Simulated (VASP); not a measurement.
Input:

```
CELL_PARAMETERS angstrom
      0.00000     2.97797     2.97797
      2.97797     0.00000     2.97797
      2.97797     2.97797     0.00000
ATOMIC_POSITIONS crystal
  In 0.98741 0.01259 0.01259
  P  0.25000 0.25000 0.25000
```

Level of theory: PBE GGA, VASP's PBE PAW potentials (set 64) (plane waves; VASP). Numerical set-up: 480 eV cut-off, 8×8×8 Γ-centred mesh, Gaussian smearing of 0.050 eV, potentials In_d P.

Task: Give the force on each atom (eV/Å).

Result: 
| atom | Fx | Fy | Fz |
|---|---|---|---|
| In1 | -0.540 | 0.000 | 0.000 |
| P2 | 0.540 | 0.000 | 0.000 |

Task: Give the stress tensor in GPa (positive for a compressed cell).

Result: 
```
0.08  0.00  0.00
0.00  0.24  1.55
0.00  1.55  0.24
```
The pressure is its mean diagonal, 0.19 GPa.

The compound is InP in the zinc blende structure. This cell was strained or had an atom moved on purpose.
